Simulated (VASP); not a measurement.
# Si8GeSb3S2 in VASP: a series of runs

Runs on Si8GeSb3S2. Level: PBE+D3(BJ). Tasks: relaxation of cell and atoms, single point, molecular dynamics.

Everything below comes from runs of VASP 6.6.1. Logs are shortened: lines on timing, memory, paths and dates and some standing lists are left out, and cuts for length are marked.

## (1) The cell of the first run

The cell holds a disordered packing, 14 atoms: a = 6.985 Å, b = 6.848 Å, c = 7.102 Å, α = 93.62°, β = 90.10°, γ = 90.67°.

## (2) Relaxation of cell and atoms, PBE+D3(BJ)

Input file INCAR:

```
SYSTEM = Si8GeSb3S2
PREC = Accurate ; ENCUT = 600
EDIFF = 1E-6 ; ISMEAR = 0
SIGMA = 0.1 ; LREAL = .FALSE.
LASPH = .TRUE. ; NELM = 100
ALGO = Normal ; ISIF = 3
LWAVE = .FALSE. ; LCHARG = .FALSE.
GGA = PE ; IVDW = 12
IBRION = 2 ; NSW = 90
EDIFFG = -0.04 ; ISYM = 0
```

Input file KPOINTS:

```
Automatic mesh
0
Gamma
  2 2 2
  0.5 0.5 0.5
```

Input file POSCAR:

```
Si8GeSb3S2
1.0
    6.9844320000     -0.0408370000     -0.0068710000
   -0.0408370000      6.8442120000     -0.2202700000
   -0.0068710000     -0.2202700000      7.0988770000
Ge S Sb Si
1 2 3 8
Direct
    0.4575830434      0.5302376974      0.7867234450
    0.6698170586      0.5947680172      0.5530602135
    0.3019002324      0.6011576791      0.2794641227
    0.1106223120      0.3060499880      0.6134153042
    0.0868263195      0.2812471968      0.0230836209
    0.9186322589      0.9882165976      0.2919599660
    0.1960134333      0.7634377227      0.5286425036
    0.4797867512      0.7613974822      0.0734576429
    0.8494663135      0.7986477435      0.7103833627
    0.5860993338      0.2162102706      0.2844423044
    0.3927738154      0.0657289413      0.5412539780
    0.6377200077      0.1091117468      0.7686619178
    0.4028262046      0.0737198211      0.0264135704
    0.8146713188      0.6737036424      0.0574984170
```

Potentials or basis: VASP PAW PBE potentials, release 64 (Ge_d, S, Sb, Si).

Launch:

```sh
$ cat potpaw_PBE.64/Ge_d/POTCAR potpaw_PBE.64/S/POTCAR potpaw_PBE.64/Sb/POTCAR potpaw_PBE.64/Si/POTCAR > POTCAR
$ mpirun -np 1 vasp_std > vasp.out
```

OUTCAR:

```text
SYSTEM = Si8GeSb3S2
   PREC = Accurate
   ENCUT = 600
   EDIFF = 1E-6
   ISMEAR = 0
   LREAL = .FALSE.
   LASPH = .TRUE.
   NELM = 100
   ISIF = 3
   GGA = PE
   IVDW = 12
   IBRION = 2
   NSW = 90
   EDIFFG = -0.04
   ISYM = 0
 IVDW          = 12

 ion  position               nearest neighbor table
   1  0.458  0.530  0.787-   2 2.29   8 2.50   4 3.07
   2  0.670  0.595  0.553-   9 2.13   1 2.29
   3  0.302  0.601  0.279-   7 2.17   8 2.25   5 3.13
   4  0.111  0.306  0.613-  11 2.61   5 2.93   1 3.07   7 3.27   6 3.32
   5  0.087  0.281  0.023-  13 2.64   4 2.93   6 3.08   3 3.13  14 3.31
   6  0.919  0.988  0.292-  14 2.73  10 2.82   7 3.06   5 3.08   4 3.32   9 3.35
   7  0.196  0.763  0.529-   3 2.17  11 2.47   9 2.75   6 3.06   4 3.27
   8  0.480  0.761  0.073-   3 2.25  13 2.26  14 2.42   1 2.50
   9  0.849  0.799  0.710-   2 2.13  12 2.62  14 2.67   7 2.75   6 3.35
  10  0.586  0.216  0.284-  13 2.38  11 2.53   6 2.82
  11  0.393  0.066  0.541-  12 2.35   7 2.47  10 2.53   4 2.61
  12  0.638  0.109  0.769-  11 2.35  13 2.48   9 2.62
  13  0.403  0.074  0.026-   8 2.26  10 2.38  12 2.48   5 2.64
  14  0.815  0.674  0.057-   8 2.42   9 2.67   6 2.73   5 3.31

IMPORTANT INFORMATION: All symmetrisations will be switched off!
NOSYMM: (Re-)initialisation of all symmetry stuff for point group C_1.

----------------------------------------------------------------------------------------

                                     Primitive cell

  volume of cell :     338.9960

  direct lattice vectors                    reciprocal lattice vectors
     6.984432000 -0.040837000 -0.006871000     0.143180754  0.000859628  0.000165258
    -0.040837000  6.844212000 -0.220270000     0.000859628  0.146260071  0.004539114
    -0.006871000 -0.220270000  7.098877000     0.000165258  0.004539114  0.141008355

  length of vectors
     6.984554763  6.847877367  7.102296864     0.143183430  0.146333014  0.141081491

  position of ions in fractional coordinates (direct lattice)
     0.457583043  0.530237697  0.786723445
     0.669817059  0.594768017  0.553060213
     0.301900232  0.601157679  0.279464123
     0.110622312  0.306049988  0.613415304
     0.086826319  0.281247197  0.023083621
     0.918632259  0.988216598  0.291959966
     0.196013433  0.763437723  0.528642504
     0.479786751  0.761397482  0.073457643
     0.849466314  0.798647743  0.710383363
     0.586099334  0.216210271  0.284442304
     0.392773815  0.065728941  0.541253978
     0.637720008  0.109111747  0.768661918
     0.402826205  0.073719821  0.026413570
     0.814671319  0.673703642  0.057498417

  ion indices of the primitive-cell ions
   primitive index   ion index
                 1           1
                 2           2
                 3           3
                 4           4
                 5           5
                 6           6
                 7           7
                 8           8
                 9           9
[... 51 lines left out ...]
   LNONCOLLINEAR =      F non collinear calculations
   LSORBIT =      F    spin-orbit coupling
   LASPH  =      T    aspherical Exc in radial PAW
   ENCUT  =  600.0 eV  44.10 Ry    6.64 a.u.  13.95 13.68 14.19*2*pi/ulx,y,z
   NELM   =    100;   NELMIN=  2; NELMDL= -5     # of ELM steps
   EDIFF  = 0.1E-05   stopping-criterion for ELM
   LREAL  =      F    real-space projection
   EDIFFG = -.4E-01   stopping-criterion for IOM
   NSW    =     90    number of steps for IOM
   IBRION =      2    ionic relax: 0-MD 1-quasi-New 2-CG
   NFREE  =      1    steps in history (QN), initial steepest desc. (CG)
   ISIF   =      3    stress and relaxation
   ISYM   =      0    0-nonsym 1-usesym 2-fastsym
   POTIM  = 0.5000    time-step for ionic-motion
   TEBEG  =    0.0;   TEEND  =   0.0 temperature during run
   PSTRESS=    0.0 pullay stress
   NELECT =      73.0000    total number of electrons
   NUPDOWN=      -1.0000    fix difference up-down
   EMIN   =  10.00;   EMAX   =-10.00  energy-range for DOS
   EFERMI =   0.00;   METHOD = LEGACY
   ISMEAR =     0;   SIGMA  =   0.10  broadening in eV -4-tet -1-fermi 0-gaus
   EFERMI_NEDOS =   21; number of points for ismear=-14 and -15
   IALGO  =     38    algorithm
   IMIX   =      4    mixing-type and parameters
     AMIX     =   0.40;   BMIX     =  1.00
     AMIX_MAG =   1.60;   BMIX_MAG =  1.00
  volume/ion in A,a.u.               =      24.21       163.40
  Fermi-wavevector in a.u.,A,eV,Ry     =   0.981260  1.854313 13.100668  0.962872
  Thomas-Fermi vector in A             =   2.112253
   LORBIT       =      0    0 simple, 1 ext, 2 COOP (PROOUT), +10 PAW based schemes
   GGA     = PE    functional components
   LHFCALC =     F    Hartree Fock is set to
   AEXX    =    0.0000 exact exchange contribution
   IVDW    =    12    specifies the selected vdW correction
   LEPSILON=     F    determine dielectric tensor
   LRPA    =     F    only Hartree local field effects (RPA)
 conjugate gradient relaxation of ions
 non-spin polarized calculation
 Gauss-broadening in eV      SIGMA  =   0.10
  energy-cutoff  :      600.00
  volume of cell :      339.00
 maximum number of plane-waves:     11325
   NGX = 27   NGY = 27   NGZ = 29

--------------------------------------- Ionic step        1  -------------------------------------------

 number of electron      73.0000001 magnetization

 Free energy of the ion-electron system (eV)
  ---------------------------------------------------
  ext. energy  EPLUGINS =         0.00000000
  ---------------------------------------------------
  free energy    TOTEN  =       -63.30327392 eV

  energy without entropy =      -63.27518354  energy(sigma->0) =      -63.28922873

------------------------ aborting loop because EDIFF is reached ----------------------------------------

 Edisp (eV)   -4.95022

 E8    (eV) :    -2.0950
[... 141 lines left out ...]
  FREE ENERGIE OF THE ION-ELECTRON SYSTEM (eV)
  ---------------------------------------------------
  free  energy   TOTEN  =       -69.0818385248 eV

  energy  without entropy=      -69.0711985843  energy(sigma->0) =      -69.07651855

[... ionic steps 4 to 29 ...]

--------------------------------------- Ionic step       30  -------------------------------------------

 number of electron      72.9999992 magnetization

------------------------ aborting loop because EDIFF is reached ----------------------------------------
[... 99 lines left out ...]
--------------------------------------- Ionic step       32  -------------------------------------------

 number of electron      72.9999992 magnetization

 Free energy of the ion-electron system (eV)
  ---------------------------------------------------
  ext. energy  EPLUGINS =         0.00000000
  ---------------------------------------------------
  free energy    TOTEN  =       -65.84645242 eV

  energy without entropy =      -65.83535546  energy(sigma->0) =      -65.84090394

 E-fermi :   6.7939     XC(G=0):  -9.8003

 val. band max:        6.6932463709   @ k =  -0.2500   0.2500   0.2500
 cond. band min:       6.9114714847   @ k =  -0.2500  -0.2500   0.2500
 fundamental gap:      0.2182251138
 Fermi energy:         6.7939267215

 k-point     1 :       0.2500    0.2500    0.2500
  band No.  band energies     occupation
      1     -18.1210      2.00000
      2     -18.0845      2.00000
      3     -18.0658      2.00000
      4     -18.0233      2.00000
      5     -18.0107      2.00000
      6      -7.7370      2.00000
[... 222 lines left out ...]
  FREE ENERGIE OF THE ION-ELECTRON SYSTEM (eV)
  ---------------------------------------------------
  free  energy   TOTEN  =       -70.9491010662 eV

  energy  without entropy=      -70.9380041034  energy(sigma->0) =      -70.94355258

 reached required accuracy - stopping structural energy minimisation
```

CONTCAR:

```text
Si8GeSb3S2
   1.00000000000000
     6.5062065513044676    0.3187662117656136    0.6676293922826801
     0.2783635227836920    6.4567056198782788   -0.0643659936197228
     0.6668197909444583   -0.0332302286042445    7.1983143042005127
  Ge              S               Sb              Si
     1     2     3     8
Direct
     0.4506663228900349    0.5153688142370599    0.7653063371093928
[... 17 lines left out ...]
  0.00000000E+00  0.00000000E+00  0.00000000E+00
  0.00000000E+00  0.00000000E+00  0.00000000E+00
  0.00000000E+00  0.00000000E+00  0.00000000E+00
  0.00000000E+00  0.00000000E+00  0.00000000E+00
  0.00000000E+00  0.00000000E+00  0.00000000E+00
  0.00000000E+00  0.00000000E+00  0.00000000E+00
  0.00000000E+00  0.00000000E+00  0.00000000E+00
  0.00000000E+00  0.00000000E+00  0.00000000E+00
  0.00000000E+00  0.00000000E+00  0.00000000E+00
  0.00000000E+00  0.00000000E+00  0.00000000E+00
  0.00000000E+00  0.00000000E+00  0.00000000E+00
```

It took 87 min on 1 thread of AMD EPYC, shared host; peak memory 0.52 GiB.

What came out:

- Free energy: -70.9491 eV
- Relaxed volume: 21.35 Å³/atom
- Relaxed cell: a = 6.548 Å, b = 6.463 Å, c = 7.229 Å, α = 90.60°, β = 78.88°, γ = 84.81°
- Space group after relaxing (to 0.1 Å): P1 (No. 1)
- Energy gained by relaxing: 192.5 meV/atom
- Ionic steps: 32
- Pressure after relaxing: 0.0 GPa
- Largest force after relaxing: 0.037 eV/Å
- Band gap on the k mesh: zero (an odd number of electrons rules out a gap without spin polarisation)
- Dispersion energy per atom: -0.364 eV

Forces on the atoms (eV/Å):
```
Ge  -0.008  0.002  0.007
S    0.001 -0.004  0.009
S    0.007 -0.001 -0.007
Sb   0.020 -0.026 -0.017
Sb   0.007  0.013 -0.009
Sb  -0.005  0.005  0.000
Si  -0.004  0.004 -0.016
Si   0.014 -0.006  0.003
Si  -0.005 -0.006 -0.002
Si   0.005  0.004  0.005
Si  -0.007  0.000  0.003
Si  -0.014  0.013  0.016
Si  -0.008  0.001  0.006
Si  -0.003  0.000  0.002
```

Step by step:
```csv
step,energy change (eV),largest force (eV/Å),pressure (GPa),volume (Å³)
1,0.0000,1.2819,-3.11,339.00
2,-0.8055,1.0057,0.28,316.29
3,-0.8283,1.1748,1.16,312.00
4,-1.2261,0.8152,0.33,310.22
5,-1.3446,1.0884,-0.22,308.41
6,-1.6939,0.7430,-0.60,305.41
7,-1.7338,1.0171,-0.56,303.99
8,-1.9931,0.7301,0.16,298.26
9,-2.0108,0.8008,0.55,296.26
10,-2.1780,0.8479,-0.02,297.54
11,-2.2725,0.8214,-0.62,299.37
12,-2.3854,0.6784,-0.21,297.77
13,-2.4073,0.8198,0.13,296.73
14,-2.5007,0.4626,0.09,296.92
15,-2.5436,0.6699,0.14,297.16
16,-2.6042,0.2994,-0.06,298.10
17,-2.6192,0.3926,-0.17,298.87
18,-2.6509,0.2231,0.20,298.26
19,-2.6544,0.3081,0.37,297.98
20,-2.6723,0.1643,-0.23,300.37
21,-2.6726,0.1667,-0.33,300.70
22,-2.6819,0.1195,0.02,299.40
23,-2.6823,0.1506,0.12,299.06
24,-2.6884,0.0821,0.04,299.31
25,-2.6898,0.0960,0.01,299.49
26,-2.6926,0.0765,-0.08,299.69
27,-2.6926,0.0723,-0.06,299.68
28,-2.6940,0.0578,0.01,299.22
29,-2.6940,0.0691,0.03,299.10
30,-2.6951,0.0424,0.01,298.96
31,-2.6952,0.0459,0.00,298.92
32,-2.6956,0.0367,0.00,298.84
```

Final structure:
```
CELL_PARAMETERS angstrom
6.50621 0.31877 0.66763
0.27836 6.45671 -0.06437
0.66682 -0.03323 7.19831
ATOMIC_POSITIONS crystal
Ge 0.45067 0.51537 0.76531
S 0.71648 0.65333 0.53078
S 0.28225 0.58309 0.30174
Sb 0.01530 0.28766 0.63152
Sb 0.07571 0.31038 0.01063
Sb 0.92152 0.97861 0.26017
Si 0.24147 0.73921 0.58285
Si 0.46978 0.71850 0.05606
Si 0.87865 0.80693 0.71805
Si 0.56338 0.21269 0.29585
Si 0.38965 0.05874 0.55878
Si 0.63259 0.12916 0.74913
Si 0.43289 0.08015 0.04575
Si 0.83440 0.68981 0.03184
```

Caveat: the k points lie up to 0.49 Å⁻¹ apart in the final cell, too coarse for converged energies and pressures of a metal; spin-orbit coupling is left out, which moves the levels of the heavy elements; an odd number of electrons without spin polarisation forces a metal; a magnetic or distorted state may lie lower.

[end of part 1 of 2]

The gap in the log of VASP goes by the Fermi energy; the results here count the filled bands.